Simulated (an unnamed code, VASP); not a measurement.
# SnCl2 (CdI2 type (invented)): VASP beside the unnamed code

Wanted: the spread between two codes on one cell, functional and k mesh. The cell is generated by rule, not measured, and may not be a known phase. The cell is taken from a series of runs on this material, whose earlier steps may have relaxed, scaled, displaced or heated it; both programs get it as it stands.

Calculated with the unnamed code; plane waves, with VASP 6.6.1 beside it; PBEsol.

**1. The starting structure**

The structure is trigonal, space group P-3m1 (No. 164). Conventional cell: a = 4.204 Å, b = 4.204 Å, c = 6.195 Å, α = 90.00°, β = 90.00°, γ = 120.00°. Sn has 6 Cl at 2.85 Å nearest. Nearest to Cl lie 3 Sn at 2.85 Å. Farther neighbours and most contacts between anions are not listed.

Coordinates:

```cif
data_structure
_symmetry_space_group_name_H-M 'P 1'
_symmetry_Int_Tables_number 1
_cell_length_a 4.2040
_cell_length_b 4.2040
_cell_length_c 6.1948
_cell_angle_alpha 90.000
_cell_angle_beta 90.000
_cell_angle_gamma 120.000
_cell_volume 94.82
loop_
_atom_site_label
_atom_site_type_symbol
_atom_site_fract_x
_atom_site_fract_y
_atom_site_fract_z
_atom_site_occupancy
Sn1 Sn 0.00000 0.00000 0.00000 1
Cl2 Cl 0.33333 0.66667 0.24006 1
Cl3 Cl 0.66667 0.33333 0.75994 1
```

**2. VASP: zone-centre phonons, PBEsol**

Second derivatives magnify differences that forces hide, and they need a tight electronic threshold.

Lines of VASP's logs that name or quote its potential files are left out.

INCAR reads:

```
SYSTEM = SnCl2
PREC = Accurate
ENCUT = 500
EDIFF = 1E-08
NELM = 120
ISMEAR = 0
SIGMA = 0.01
LREAL = .FALSE.
ALGO = Normal
GGA = PS
NBANDS = 20
LORBIT = 11
LWAVE = .FALSE.
LCHARG = .FALSE.
ISIF = 2
IBRION = 8
LEPSILON = .TRUE.
LASPH = .TRUE.
GGA_COMPAT = .FALSE.
EFERMI = MIDGAP
KPAR = 2
```

POSCAR reads:

```
SnCl2
1.0
    4.2040021471      0.0000000000      0.0000000000
   -2.1020010735      3.6407726570      0.0000000000
    0.0000000000      0.0000000000      6.1948275746
Sn Cl
1 2
Direct
    0.0000000000      0.0000000000      0.0000000000
    0.3333333333      0.6666666667      0.2400596273
    0.6666666667      0.3333333333      0.7599403727
```

KPOINTS reads:

```
Automatic mesh
0
Gamma
9 9 6
0 0 0
```

PAW data sets: Sn_d and Cl (PBE family, release 64).

Launch:

```bash
> mpirun -np 2 vasp_std
```

Numbers of over 12 decimals in the logs are rounded to 6 here.

Log:

```text
[banner, memory and clock lines left out]
running    2 mpi-ranks, on    1 nodes
 distrk:  each k-point on    1 cores,    2 groups
 distr:  one band on    1 cores,    1 groups

 POSCAR found type information on POSCAR SnCl
 POSCAR found :  2 types and       3 ions
|                                                                             |
|               ----> ADVICE to this user running VASP <----                  |
|                                                                             |
|     You enforced a specific xc type in the INCAR file but a different       |
|     [... a line on the potential file left out ...]
|     I HOPE YOU KNOW WHAT YOU ARE DOING!                                     |
|                                                                             |

 LDA part: xc-table for (Slater+PW92), standard interpolation
 POSCAR, INCAR and KPOINTS ok, starting setup
 FFT: planning ... GRIDC
 FFT: planning ... GRID_SOFT
 FFT: planning ... GRID
 WAVECAR not read
 entering main loop
       N       E                     dE             d eps       ncg     rms          rms(c)
DAV:   1     0.244951524715E+03    0.24495E+03   -0.12846E+04  2520   0.147E+03
DAV:   2     0.198485599949E+02   -0.22510E+03   -0.21531E+03  2844   0.381E+02
DAV:   3    -0.102814014609E+02   -0.30130E+02   -0.29461E+02  3028   0.128E+02
DAV:   4    -0.114298475120E+02   -0.11484E+01   -0.11459E+01  2928   0.282E+01
DAV:   5    -0.114696689597E+02   -0.39821E-01   -0.39817E-01  3476   0.527E+00    0.563E+00
DAV:   6    -0.110584218981E+02    0.41125E+00   -0.10953E+00  3708   0.689E+00    0.328E+00
DAV:   7    -0.110450287743E+02    0.13393E-01   -0.18973E-01  2840   0.227E+00    0.153E+00
DAV:   8    -0.110479287430E+02   -0.29000E-02   -0.22946E-02  2660   0.130E+00    0.145E-01
DAV:   9    -0.110480730474E+02   -0.14430E-03   -0.24824E-03  3900   0.351E-01    0.968E-02
DAV:  10    -0.110483237168E+02   -0.25067E-03   -0.28332E-04  2624   0.101E-01    0.433E-02
DAV:  11    -0.110484019723E+02   -0.78255E-04   -0.83427E-05  2712   0.616E-02    0.950E-03
DAV:  12    -0.110484056756E+02   -0.37033E-05   -0.71340E-06  3056   0.188E-02    0.430E-03
DAV:  13    -0.110484065558E+02   -0.88026E-06   -0.21016E-06  2652   0.105E-02    0.895E-04
DAV:  14    -0.110484065574E+02   -0.15370E-08   -0.17970E-07  3092   0.288E-03    0.922E-04
DAV:  15    -0.110484065659E+02   -0.85547E-08   -0.51086E-08  2620   0.130E-03
   1 F= -.11048407E+02 E0= -.11048407E+02  d E =0.000000E+00
 Linear response reoptimize wavefunctions to high precision
DAV:   1    -0.110484065797E+02   -0.13817E-07   -0.64803E-09  2972   0.609E-04
DAV:   2    -0.110484065797E+02    0.45929E-10   -0.24224E-10  1644   0.108E-04
 Linear response G [H, r] |phi>, progress :
  Direction:   1
       N       E                     dE             d eps       ncg     rms
RMM:   1    -0.742990117279E+02   -0.74299E+02    0.45399E+02  3451   0.218E+02
RMM:   2    -0.911500323631E+02   -0.16851E+02   -0.62217E+01  5044   0.423E+01
RMM:   3    -0.914741353169E+02   -0.32410E+00   -0.25449E+00  4835   0.116E+01
RMM:   4    -0.914961822277E+02   -0.22047E-01   -0.18849E-01  5034   0.326E+00
RMM:   5    -0.915006856660E+02   -0.45034E-02   -0.48289E-02  5354   0.106E+00
RMM:   6    -0.914999831458E+02    0.70252E-03   -0.54246E-03  5400   0.403E-01
RMM:   7    -0.915000873676E+02   -0.10422E-03   -0.82716E-04  5529   0.137E-01
RMM:   8    -0.915002135809E+02   -0.12621E-03   -0.12250E-03  5466   0.617E-02
RMM:   9    -0.915001556108E+02    0.57970E-04   -0.52709E-04  5556   0.261E-02
RMM:  10    -0.915001510826E+02    0.45282E-05   -0.10141E-04  5344   0.162E-02
RMM:  11    -0.915001522284E+02   -0.11458E-05    0.12310E-04  5150   0.992E-03
RMM:  12    -0.915001709885E+02   -0.18760E-04   -0.49721E-04  4666   0.774E-03
RMM:  13    -0.915001575342E+02    0.13454E-04   -0.16499E-04  4204   0.626E-03
RMM:  14    -0.915001733187E+02   -0.15784E-04   -0.48810E-04  3901   0.562E-03
RMM:  15    -0.915001531264E+02    0.20192E-04   -0.19543E-04  3841   0.527E-03
RMM:  16    -0.915001709366E+02   -0.17810E-04   -0.53501E-04  3774   0.512E-03
RMM:  17    -0.915001560097E+02    0.14927E-04   -0.12035E-04  3817   0.502E-03
RMM:  18    -0.915001737216E+02   -0.17712E-04   -0.45069E-04  3768   0.493E-03
 Linear response G [H, r] |phi>, progress :
  Direction:   2
       N       E                     dE             d eps       ncg     rms
RMM:   1    -0.730432917335E+02   -0.73043E+02    0.46383E+02  3462   0.218E+02
RMM:   2    -0.890457382154E+02   -0.16002E+02   -0.56128E+01  5052   0.416E+01
RMM:   3    -0.895911360245E+02   -0.54540E+00   -0.20713E+00  4786   0.114E+01
RMM:   4    -0.896217103393E+02   -0.30574E-01   -0.21552E-01  5122   0.331E+00
RMM:   5    -0.896234200542E+02   -0.17097E-02   -0.37853E-02  5276   0.107E+00
[...]
RMM:   1    -0.798910947453E+00   -0.79891E+00   -0.24295E+00  9071   0.761E+00
RMM:   2    -0.109504919445E+01   -0.29614E+00   -0.97417E-02 11109   0.177E+00    0.206E+00
RMM:   3    -0.100503415129E+01    0.90015E-01   -0.11638E-01 10289   0.173E+00    0.103E+00
RMM:   4    -0.103521203319E+01   -0.30178E-01   -0.99075E-02 11197   0.158E+00    0.335E-01
RMM:   5    -0.106026049945E+01   -0.25048E-01   -0.44944E-03 10856   0.432E-01    0.619E-02
[...]
change of polarisation eV/A/(eV/A) component  3 :     0.046    -0.029     1.033
 dielectric tensor                  component  3 :     0.087    -0.055     2.972
 Linear response DOF=           4
 Linear response progress:
  Degree of freedom:   1/  4
       N       E                     dE             d eps       ncg     rms          rms(c)
RMM:   1    -0.215010088907E+00   -0.21501E+00    0.16065E-01  6877   0.905E+00
RMM:   2    -0.219149740177E+00   -0.41397E-02   -0.14191E-02 10089   0.776E-01    0.796E-02
RMM:   3    -0.218778773853E+00    0.37097E-03   -0.11354E-03 10812   0.222E-01    0.438E-02
RMM:   4    -0.218350647774E+00    0.42813E-03   -0.12747E-04 10949   0.768E-02    0.130E-02
RMM:   5    -0.218318091568E+00    0.32556E-04   -0.13505E-05 11558   0.245E-02    0.604E-03
RMM:   6    -0.218329285385E+00   -0.11194E-04   -0.15295E-06 10558   0.945E-03    0.182E-03
RMM:   7    -0.218332322489E+00   -0.30371E-05   -0.83168E-07 11641   0.360E-03    0.105E-03
RMM:   8    -0.218333606867E+00   -0.12844E-05   -0.67036E-08 10582   0.188E-03    0.189E-04
RMM:   9    -0.218333647915E+00   -0.41047E-07   -0.19750E-07 12187   0.792E-04    0.460E-05
RMM:  10    -0.218334057008E+00   -0.40909E-06   -0.39064E-08 11427   0.414E-04    0.409E-05
RMM:  11    -0.218333942854E+00    0.11415E-06    0.33523E-08 11861   0.220E-04    0.900E-06
RMM:  12    -0.218333940921E+00    0.19324E-08   -0.19216E-08 12166   0.126E-04    0.581E-06
 first order change of Fermi-energy   0.15107E-04
 force on displaced ion       1 direction 1 :  -0.593   0.000   0.000
 Born effective charge ion    1 direction 1 :   4.213   0.000   0.000
 Linear response progress:
  Degree of freedom:   2/  4
       N       E                     dE             d eps       ncg     rms          rms(c)
RMM:   1    -0.224550709561E+00   -0.22455E+00    0.23956E-01  3138   0.975E+00
RMM:   2    -0.228574504512E+00   -0.40238E-02   -0.15410E-02  4463   0.792E-01    0.138E-01
RMM:   3    -0.228117640144E+00    0.45686E-03   -0.14577E-03  4962   0.235E-01    0.106E-01
RMM:   4    -0.227990266387E+00    0.12737E-03   -0.13292E-04  4762   0.744E-02    0.563E-02
RMM:   5    -0.228025781932E+00   -0.35516E-04   -0.47633E-05  4577   0.407E-02    0.119E-02
RMM:   6    -0.228103831002E+00   -0.78049E-04   -0.64500E-06  4766   0.145E-02    0.620E-03
RMM:   7    -0.228156907266E+00   -0.53076E-04   -0.27876E-06  4575   0.623E-03    0.135E-03
RMM:   8    -0.228148079816E+00    0.88275E-05   -0.13029E-06  5149   0.199E-03    0.334E-04
RMM:   9    -0.228149692698E+00   -0.16129E-05   -0.21290E-07  4709   0.982E-04    0.179E-04
RMM:  10    -0.228150451732E+00   -0.75903E-06   -0.39835E-08  5197   0.331E-04    0.603E-05
RMM:  11    -0.228150706130E+00   -0.25440E-06   -0.39768E-08  4645   0.210E-04    0.230E-05
RMM:  12    -0.228150458872E+00    0.24726E-06   -0.39011E-08  5274   0.956E-05    0.993E-06
RMM:  13    -0.228150473181E+00   -0.14308E-07    0.10115E-08  5067   0.613E-05    0.354E-06
RMM:  14    -0.228150445118E+00    0.28063E-07   -0.74121E-09  5227   0.455E-05    0.246E-06
RMM:  15    -0.228150440775E+00    0.43428E-08    0.20971E-08  4678   0.384E-05    0.121E-06
 first order change of Fermi-energy   0.24891E-04
 force on displaced ion       1 direction 3 :  -0.000  -0.000  -5.417
 Born effective charge ion    1 direction 3 :   0.000  -0.000   1.455
 Linear response progress:
  Degree of freedom:   3/  4
       N       E                     dE             d eps       ncg     rms          rms(c)
RMM:   1    -0.194041337395E+00   -0.19404E+00    0.30983E-02 22102   0.227E+00
RMM:   2    -0.193802536828E+00    0.23880E-03   -0.22431E-03 17608   0.398E-01    0.734E-02
RMM:   3    -0.194241389444E+00   -0.43885E-03   -0.20790E-04 17919   0.123E-01    0.339E-02
RMM:   4    -0.194641163046E+00   -0.39977E-03   -0.12063E-04 17922   0.708E-02    0.885E-03
RMM:   5    -0.194635531199E+00    0.56318E-05   -0.19783E-05 19786   0.297E-02    0.528E-03
RMM:   6    -0.194602867115E+00    0.32664E-04   -0.20113E-06 18759   0.764E-03    0.154E-03
RMM:   7    -0.194617370763E+00   -0.14504E-04   -0.71050E-07 18926   0.257E-03    0.822E-04
RMM:   8    -0.194617558144E+00   -0.18738E-06   -0.88599E-07 19253   0.817E-04    0.181E-04
RMM:   9    -0.194614656563E+00    0.29016E-05    0.23201E-06 19580   0.391E-04    0.604E-05
RMM:  10    -0.194615230139E+00   -0.57358E-06   -0.10010E-06 20216   0.215E-04    0.299E-05
RMM:  11    -0.194615443273E+00   -0.21313E-06    0.63612E-07 20189   0.144E-04    0.103E-05
RMM:  12    -0.194615277302E+00    0.16597E-06    0.11367E-07 20478   0.105E-04    0.345E-06
RMM:  13    -0.194615300907E+00   -0.23605E-07   -0.11444E-07 18822   0.864E-05    0.111E-06
RMM:  14    -0.194615304766E+00   -0.38587E-08   -0.11215E-08 16369   0.799E-05    0.243E-07
 first order change of Fermi-energy  -0.74327E-05
 force on displaced ion       2 direction 1 :  -1.560  -0.000   0.000
 Born effective charge ion    2 direction 1 :  -2.106   0.000   0.000
 Linear response progress:
  Degree of freedom:   4/  4
       N       E                     dE             d eps       ncg     rms          rms(c)
RMM:   1    -0.210016241615E+00   -0.21002E+00    0.18206E-02  5560   0.226E+00
RMM:   2    -0.209676499683E+00    0.33974E-03   -0.17932E-03  4517   0.385E-01    0.115E-01
RMM:   3    -0.209862226437E+00   -0.18573E-03   -0.26822E-04  4315   0.138E-01    0.598E-02
RMM:   4    -0.210030346074E+00   -0.16812E-03   -0.11040E-04  4836   0.640E-02    0.258E-02
RMM:   5    -0.210077769460E+00   -0.47423E-04   -0.22341E-05  4861   0.350E-02    0.705E-03
RMM:   6    -0.210047498365E+00    0.30271E-04   -0.21706E-06  4501   0.829E-03    0.284E-03
RMM:   7    -0.210036944685E+00    0.10554E-04   -0.42025E-07  4766   0.420E-03    0.734E-04
RMM:   8    -0.210039605660E+00   -0.26610E-05   -0.69220E-08  4782   0.101E-03    0.339E-04
RMM:   9    -0.210040129345E+00   -0.52369E-06   -0.42050E-09  4693   0.565E-04    0.127E-04
RMM:  10    -0.210040165845E+00   -0.36500E-07   -0.14944E-07  4822   0.307E-04    0.264E-05
RMM:  11    -0.210039950987E+00    0.21486E-06   -0.80589E-08  4775   0.182E-04    0.134E-05
RMM:  12    -0.210039966956E+00   -0.15970E-07   -0.23728E-07  4937   0.132E-04    0.248E-06
RMM:  13    -0.210039967732E+00   -0.77574E-09    0.96343E-09  5020   0.108E-04    0.138E-06
 first order change of Fermi-energy  -0.52697E+00
 force on displaced ion       2 direction 3 :  -0.000   0.000  -3.311
 Born effective charge ion    2 direction 3 :   0.000   0.000  -0.727
 Born effective charges drift removed
 Linear response finished
```

Hardware: 2 MPI ranks of Intel Xeon 6975P-C (Granite Rapids), shared host.

(Continued in part 2 of 2.)

[Lines on the potential files, build, host, timing and source positions are cut from VASP's logs without a mark.]

[Logs are printed without paths, hosts, clocks, repeated set-up lines and the standing remarks that a program may print on its own settings, such as how far it seeks lower states.]

[Hosts, paths, dates, database ids (printed as entryN), source tags and the programs' standing remarks are cut or masked in the printed files.]

[VASP runs that did not converge can be left out without a line of their own.]
